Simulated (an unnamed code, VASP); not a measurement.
# Cross-check of MoS2 between VASP and the unnamed code, part 2 of 2

Aim: how closely do two programs agree when they are given the same cell, functional and k mesh? The cell is taken from a series of runs on this material, whose earlier steps may have relaxed, scaled, displaced or heated it; both programs get it as it stands.

VASP 6.6.1 and the unnamed code.

So far: The starting structure; VASP: single point, HSE06.

### Step 3. The unnamed code: single point, HSE06

Level of this step: the unnamed code beside VASP: Kohn-Sham DFT, plane waves, HSE06 (unnamed code).

The unnamed code runs on its default PAW (the set named soft_2) files.

The same cell, functional and mesh now go to the unnamed code, which takes its cutoff from its data sets.

input.yaml reads:

```yaml
crystal:
  lattice:
    - [3.1517644627, 0.0, 0.0]
    - [-1.5758822313, 2.7295080914, 0.0]
    - [0.0, 0.0, 41.6]
  atoms:
    - { symbol: Mo, position: [0.3333333333, 0.6666666667, 0.4271354801] }
    - { symbol: S, position: [0.6666666667, 0.3333333333, 0.4647836221] }
    - { symbol: S, position: [0.6666666667, 0.3333333333, 0.3894521398] }
    - { symbol: Mo, position: [0.6666666667, 0.3333333333, 0.5728645199] }
    - { symbol: S, position: [0.3333333333, 0.6666666667, 0.6105478602] }
    - { symbol: S, position: [0.3333333333, 0.6666666667, 0.5352163779] }
  periodic: [true, true, false]
kpoints:
  mp_grid: { grid: [9, 9, 1] }
  band_path:
    path:
      - [0.0, 0.0, 0.0]
      - [0.5, 0.0, 0.0]
      - [0.3333333333, 0.3333333333, 0.0]
      - [0.1666666667, 0.1666666667, 0.0]
    npoints: 1
hamiltonian:
  xc: hse06
scf:
  occupations: { method: fixed }
  n_extra_bands: 6
output:
  eigenvalues: true
  write_density: true
  write_potential: true
  elf: true
  volumetric_format: npy
```

Command:

```bash
> dft run input.yaml --threads 3 --pin off --max-ram 92160MiB --backend cuda --devices 1 --max-vram 13GiB --events-out ev --progress --plain --runs-dir out
```

Numbers of over 12 decimals in the logs are rounded to 6 here.

Output:

```text
scf.n_extra_bands = 6 over 26 filled bands (N_el = 52.0): the run solves 32 bands
GPUs: using 1 of 1 available (devices: 1).
Engine: dft, x86_64-unknown-linux-gnu
Pseudopotentials: kind: paw
Pseudopotential: Mo, paw, valence charge 14, recommended cutoff 420 eV (normal), Mo.paw
Pseudopotential: S, paw, valence charge 6, recommended cutoff 420 eV (normal), S.paw
Functional definition: HSE06
  parameter a = 0.25
  parameter omega = 0.11/bohr
  exchange = pbe_x - a*pbe_x_sr(omega) + a*exact_x_sr(omega)
  correlation = pbe_c
davidson cushion auto → on  (no smearing: the cushion is to keep the highest requested band from converging to the state above it; pin scf.eigensolver.cushion to override)
device memory: the entry about to start is reckoned to put 2.5 GiB on a device that reports 27.8 GiB free (of which the cap on the GPU budget leaves the run 13.0 GiB)
GPU FFT provider: cuFFT
GPU libraries: cuBLAS 13.8.2, cuFFT 12.4.0, cuSOLVER 12.3.4
Crystal: 6 atoms, lattice volume = 357.875 Å³
Basis set: ecut = 420 eV, 6919 PW (Γ)
Bands: 32, of which v1, the nominal top of the filled ones, is band 26 counted from 1 (25 counted from 0)
Symmetry: 12 space group operations
Space group: P-3m1 (ITA 164), of the structure as read, at distance tolerance 7.1e-5 Å
k-points: 12 of 81
Non-local potential: Mo, projectors of the file, l = 0: 3, l = 1: 2, l = 2: 2, l = 3: 1
Non-local potential: S, projectors of the file, l = 0: 2, l = 1: 2, l = 2: 2
PAW form: soft (Blöchl's): semilocal exchange-correlation on the pseudo side does not see the compensation charge
PAW frozen core: Mo, regenerated for the run's functional, and the local potential with it (the file was generated under x = pbe(κ = 0.804, μ = 0.219515), c = pbe(β = 0.066725))
PAW frozen core: S, regenerated for the run's functional, and the local potential with it (the file was generated under x = pbe(κ = 0.804, μ = 0.219515), c = pbe(β = 0.066725))
PAW one-centre angular grid: Mo, 590 points (default); XC on 64 Gauss nodes
PAW one-centre angular grid: S, 110 points (default); XC on 64 Gauss nodes
Initial density: superposition of atomic densities (neutral atoms: chi_scale 0, normalization atom), corrected by the library's trained network
Initial wavefunctions: pseudopotential atomic-orbital guess
GPU buffer pool allocated for 165888 grid points (all kernels)
GPU transforms: local potential and band sums: pruned to the plane-wave sphere, on 24×24×288
Functional: x = pbe(κ = 0.804, μ = 0.219515), c = pbe(β = 0.066725), warm-up for x = pbe(κ = 0.804, μ = 0.219515) + 0.25 (exact − pbe) at short range (hse, ω = 0.207870 Å⁻¹), c = pbe(β = 0.066725); HSE06 as pw.x's `hse` composes it (authors' and Libxc's form: `xc: wpbeh`)
SCF iter   1: F=—  HF=-13525.530949 eV  |F-HF|=—  |Δ(HF+E_count)|=         —  Δρ=3.29e-3  dr2=8.53e-2  ethr=1.77e-3  ⟨swp⟩=7.3  Hψ=1978  notcnv=0
preconditioner: auto → none  [insulator: Δε(μ)=1.257 eV  Ē_g=7.793 eV  n_scr=26 (ndim 8)  ℏωp=11.8 eV  f_vac=0.691]
SCF iter   2: F=—  HF=-13525.680521 eV  |F-HF|=—  |Δ(HF+E_count)|=   1.50e-1  Δρ=6.04e-3  dr2=1.62e0  ethr=1.64e-4  ⟨swp⟩=5.4  Hψ=1274  notcnv=0  defer=1
iter 3 solved again at ethr=1.51e-5 eV; its pass at ethr=1.64e-4 eV (dr2=7.84e-3 eV) is discarded
SCF iter   3: F=—  HF=-13525.540819 eV  |F-HF|=—  |Δ(HF+E_count)|=   1.40e-1  Δρ=1.50e-3  dr2=7.91e-3  ethr=1.51e-5  ⟨swp⟩=3.2  Hψ=1982  notcnv=0
SCF iter   4: F=—  HF=-13525.544062 eV  |F-HF|=—  |Δ(HF+E_count)|=   3.24e-3  Δρ=4.14e-4  dr2=5.88e-4  ethr=1.51e-5  ⟨swp⟩=3.0  Hψ=931  notcnv=0
SCF iter   5: F=—  HF=-13525.544206 eV  |F-HF|=—  |Δ(HF+E_count)|=   1.44e-4  Δρ=2.15e-4  dr2=2.67e-4  ethr=1.13e-6  ⟨swp⟩=3.9  Hψ=1067  notcnv=0
SCF iter   6: F=—  HF=-13525.544188 eV  |F-HF|=—  |Δ(HF+E_count)|=   1.82e-5  Δρ=1.16e-4  dr2=1.71e-4  ethr=5.14e-7  ⟨swp⟩=3.0  Hψ=958  notcnv=0
SCF iter   7: F=-13525.544151 eV  HF=-13525.544162 eV  |F-HF|=1.11e-5  |Δ(HF+E_count)|=   2.52e-5  Δρ=4.38e-5  dr2=1.40e-5  ethr=3.29e-7  ⟨swp⟩=2.3  Hψ=856  notcnv=0
SCF 1 stopped early in 7 iterations: F = -13525.544151 eV  dr2 = 1.40e-5
  greatest PAW one-centre occupation: 0.998 electrons in one spin orbital (limit 2), on the Mo atom at site 3 (counted from 0), in its partial waves of l = 0
device memory: the entry about to start is reckoned to put 3.0 GiB (of the 3.2 GiB reckoned in all, the device holds 0.2 GiB already) on a device that reports 27.5 GiB free (of which the cap on the GPU budget leaves the run 12.8 GiB)
GPU FFT provider: cuFFT
GPU libraries: cuBLAS 13.8.2, cuFFT 12.4.0, cuSOLVER 12.3.4
Initial density: handed on by an earlier stage of this run
Initial wavefunctions: those handed on with the density
GPU buffer pool allocated for 165888 grid points (all kernels)
GPU transforms: local potential and band sums: pruned to the plane-wave sphere, on 24×24×288
Functional: x = pbe(κ = 0.804, μ = 0.219515) + 0.25 (exact − pbe) at short range (hse, ω = 0.207870 Å⁻¹), c = pbe(β = 0.066725); HSE06 as pw.x's `hse` composes it (authors' and Libxc's form: `xc: wpbeh`)
Exchange kernel: α = 0.2500, screened, ω = 0.2079 Å⁻¹, Wigner–Seitz truncation, v(0) = 1046.9235 eV·Å³, q-mesh 9×9×1, nearest image of the exchange supercell L = 28.37 Å, pair-density grid 15×15×180, without the augmentation charges, whose exchange is taken in its separable form by FFT convolution over the k-point mesh (sized by the pseudopotential files, 20×20×288 at the most), smooth part of the exact exchange by density-matrix convolution in up to 12.63 GiB of GPU memory as planned if the GPU has room (build and FFT work areas not counted)
Frozen-core exchange: fock
SCF iter   1: F=—  HF=-13531.638245 eV  |F-HF|=—  |Δ(HF+E_count)|=         —  Δρ=6.18e-3  dr2=2.74e-1  ethr=2.69e-7  ⟨swp⟩=8.8  Hψ=2417  notcnv=0
preconditioner: auto → none  [insulator: Δε(μ)=1.863 eV  Ē_g=9.256 eV  n_scr=26 (ndim 8)  ℏωp=11.8 eV  f_vac=0.691]
SCF iter   2: F=—  HF=-13531.692247 eV  |F-HF|=—  |Δ(HF+E_count)|=   5.40e-2  Δρ=7.48e-3  dr2=6.77e-1  ethr=2.69e-7  ⟨swp⟩=8.0  Hψ=2190  notcnv=0  recentre
SCF iter   3: F=—  HF=-13531.587329 eV  |F-HF|=—  |Δ(HF+E_count)|=   1.05e-1  Δρ=2.15e-3  dr2=2.95e-2  ethr=2.69e-7  ⟨swp⟩=7.5  Hψ=2022  notcnv=0
SCF iter   4: F=—  HF=-13531.598746 eV  |F-HF|=—  |Δ(HF+E_count)|=   1.14e-2  Δρ=1.29e-3  dr2=9.70e-3  ethr=2.69e-7  ⟨swp⟩=4.9  Hψ=1615  notcnv=0
SCF iter   5: F=—  HF=-13531.596784 eV  |F-HF|=—  |Δ(HF+E_count)|=   1.96e-3  Δρ=3.27e-4  dr2=3.73e-4  ethr=2.69e-7  ⟨swp⟩=5.0  Hψ=1488  notcnv=0
SCF iter   6: F=—  HF=-13531.597875 eV  |F-HF|=—  |Δ(HF+E_count)|=   1.09e-3  Δρ=2.37e-4  dr2=6.01e-4  ethr=2.69e-7  ⟨swp⟩=4.0  Hψ=1278  notcnv=0
SCF iter   7: F=-13531.597768 eV  HF=-13531.597773 eV  |F-HF|=4.87e-6  |Δ(HF+E_count)|=   1.03e-4  Δρ=2.17e-5  dr2=9.53e-6  ethr=2.69e-7  ⟨swp⟩=3.3  Hψ=1037  notcnv=0
SCF 2 stopped early in 7 iterations: F = -13531.597768 eV  dr2 = 9.53e-6
hybrid outer 1: dexx = +2.069e-2 eV, tail = 4.28e-5 eV
GPU FFT provider: cuFFT
GPU libraries: cuBLAS 13.8.2, cuFFT 12.4.0, cuSOLVER 12.3.4
GPU buffer pool allocated for 165888 grid points (all kernels)
GPU transforms: local potential and band sums: pruned to the plane-wave sphere, on 24×24×288
Exchange kernel: α = 0.2500, screened, ω = 0.2079 Å⁻¹, Wigner–Seitz truncation, v(0) = 1046.9235 eV·Å³, q-mesh 9×9×1, nearest image of the exchange supercell L = 28.37 Å, pair-density grid 15×15×180, without the augmentation charges, whose exchange is taken in its separable form by FFT convolution over the k-point mesh (sized by the pseudopotential files, 20×20×288 at the most), smooth part of the exact exchange by density-matrix convolution in up to 12.63 GiB of GPU memory as planned if the GPU has room (build and FFT work areas not counted)
Frozen-core exchange: fock
SCF iter   1: F=—  HF=-13531.597700 eV  |F-HF|=—  |Δ(HF+E_count)|=         —  Δρ=3.26e-5  dr2=9.24e-6  ethr=4.11e-7  ⟨swp⟩=3.0  Hψ=942  notcnv=0
preconditioner: auto → none  [insulator: Δε(μ)=1.786 eV  Ē_g=9.150 eV  n_scr=26 (ndim 8)  ℏωp=11.8 eV  f_vac=0.692]
iter 2 solved again at ethr=3.18e-10 eV; its pass at ethr=1.65e-8 eV (dr2=1.66e-7 eV) is discarded
SCF iter   2: F=—  HF=-13531.597698 eV  |F-HF|=—  |Δ(HF+E_count)|=   1.26e-6  Δρ=9.12e-6  dr2=3.17e-7  ethr=3.18e-10  ⟨swp⟩=4.2  Hψ=2138  notcnv=0
eigensolver tolerance schedule: the retry pair's looser diagonalisation over-reported the residual by 0.17 of it (diagonalisation noise at 0.18 of the residual, at the tolerance the schedule requests for it); recorded, not acted on — ethr = c·dr2/N_el stays at c = 1.0e-1
SCF iter   3: F=—  HF=-13531.597700 eV  |F-HF|=—  |Δ(HF+E_count)|=   1.34e-6  Δρ=4.47e-6  dr2=2.36e-7  ethr=2.72e-10  ⟨swp⟩=4.7  Hψ=1282  notcnv=0
SCF iter   4: F=-13531.597700 eV  HF=-13531.597700 eV  |F-HF|=2.29e-8  |Δ(HF+E_count)|=   3.16e-8  Δρ=8.82e-7  dr2=4.11e-8  ethr=2.72e-10  ⟨swp⟩=3.0  Hψ=906  notcnv=0
SCF 3 converged in 4 iterations: F = -13531.597700 eV  dr2 = 4.11e-8
hybrid outer 2: dexx = +1.859e-6 eV, tail = 9.49e-8 eV, Δε = 2.87e-3 eV (about 1.47e-4 eV left of the loop's levels)
device memory: the entry about to start is reckoned to put 1.5 GiB on a device that reports 36.0 GiB free (of which the cap on the GPU budget leaves the run 13.0 GiB)
NSCF: frozen V_eff on 4 k-points
WARN: The output density's exchange-correlation potential varies sharply where the density is thin. Do not read a vacuum level from v_tot or v_xc, or from such a field of the output density. On a cell that repeats whose density bears no net charge and no dipole along the vacuum's axis use v_es (v_loc + v_h of the components); under efield.dipole_correction with no amplitude use v_es + v_field, which holds any externa [...]
hybrid SCF converged: 2 outer / 11 inner (+7 warm-up), last move |dexx| = 1.86e-6 eV, tail = 9.49e-8 eV
Stability not checked: this state was not tested for a lower state beside it, because the functional holds exact exchange (a hybrid, or Hartree-Fock), whose exchange loop this test does not read (fock_operator; see scf.lower_state_search)
Free energy (F): -13531.597700 eV
Frozen-core exchange: fock
Harris-Foulkes:  -13531.597700 eV  (|F-HF|=2.29e-8)
Internal energy: -13531.597700 eV  (E = F + TS)
E sigma→0 (E₀):  -13531.597700 eV
Fermi energy:    -5.876980 eV
--- Per-component energies (eV) ---
  E_band       = -1245.772934
  E_kinetic    = 1308.765746
  E_local      = -192763.299039  (includes V_loc(G=0)·N_el)
  E_nonlocal   = 394.045823
  E_hartree    = 95505.777301
  E_xc         = -607.354652
  E_vxc        = -646.793820  (∫ρ·V_xc dr)
  E_exx        = -128.902052  (= α·E_x^exact, valence–valence)
  E_paw        = -8827.811446  (= ΣΔE_a)
  E_vpaw       = -292.210108  (= ΣTr[D̂ρ^β])
  E_aug_tail   = 0.000080  (compensation charges beyond the density's cutoff)
  E_ewald      = 91588.432421
  E_core_change = -1.251883  (= ΣΔE_core)
  E_smearing   = -0.000000  (= −TS)
  E_closure    = -0.000000  (closes the sum)
  Σ components = -13531.597700   (vs F -13531.597700, Δ=0.00e0)
--- Band table (eV; the first three rows and the last of 12) ---
  k-point 0: bands = [... 22 lower, -7.9833, -7.9181, -6.6981, -5.8770, -2.8022, -2.8022, -2.7733, -2.7733, ... 2 higher]
  k-point 1: bands = [... 22 lower, -7.8522, -7.4359, -6.7527, -6.1863, -3.0647, -2.9999, -2.9816, -2.8678, ... 2 higher]
  k-point 2: bands = [... 22 lower, -8.0705, -7.6624, -7.1378, -7.0386, -3.6881, -3.2942, -3.2936, -3.1418, ... 2 higher]
  k-point 11: bands = [... 22 lower, -8.9022, -8.9022, -6.4101, -6.3038, -4.0906, -4.0906, -2.8913, -2.2346, ... 2 higher]
  the weakly bound empty levels are not read free of the cell's end (exact_exchange)
```

Elapsed: 27 s, on 1 × NVIDIA H100 80GB HBM3 (shared by up to 6 runs) with 3 threads of AMD EPYC 7R13 (Zen 3), shared host; peak memory 1.9 GiB.

The column dr2 measures how far the density is from self-consistency, as an energy; F and HF (Harris–Foulkes) agree once it is small.

### Step 4. Side by side

Known differences besides the potentials themselves: exact exchange at q = 0 is treated differently, which shows on coarse meshes; VASP keeps PBE cores, the unnamed code makes them for the functional; fixed occupations in the unnamed code, narrow Gaussian smearing in VASP; the unnamed code cuts the interaction across the vacuum, VASP repeats the sheet with a dipole correction (LDIPOL); the cutoff is 420 eV in the unnamed code and 400 eV in VASP; VASP takes a coarser grid for exact exchange (PRECFOCK = Fast). Total energies have different zeros and are not compared.

Both answers:

```csv
quantity,unnamed code,VASP,difference
gap on the k mesh (eV),1.786,1.806,-0.019
```

A gap on the mesh is an upper bound, since the band edges may lie between its points. Where the cell holds vacuum, a pressure given here is an average over it and none of the material.

### Step 5. Results

```json
{"difference in gap on the k mesh (single point, HSE06)": "-0.019 eV"}
```

**Reading.** The difference in gap on the k mesh is -0.019 eV (single point, HSE06), within the 0.08 eV picked in this series as the mark of a large difference. Such differences can come from data sets, numerical settings and the points named under the comparisons, not from the functional's error against experiment.

[Lines on the potential files, build, host, timing and source positions are cut from VASP's logs without a mark.]

[Logs are printed without paths, hosts, clocks, repeated set-up lines and the standing remarks that a program may print on its own settings, such as how far it seeks lower states.]

[Hosts, paths, dates, database ids (printed as entryN), source tags and the programs' standing remarks are cut or masked in the printed files.]

[VASP runs that did not converge can be left out without a line of their own.]
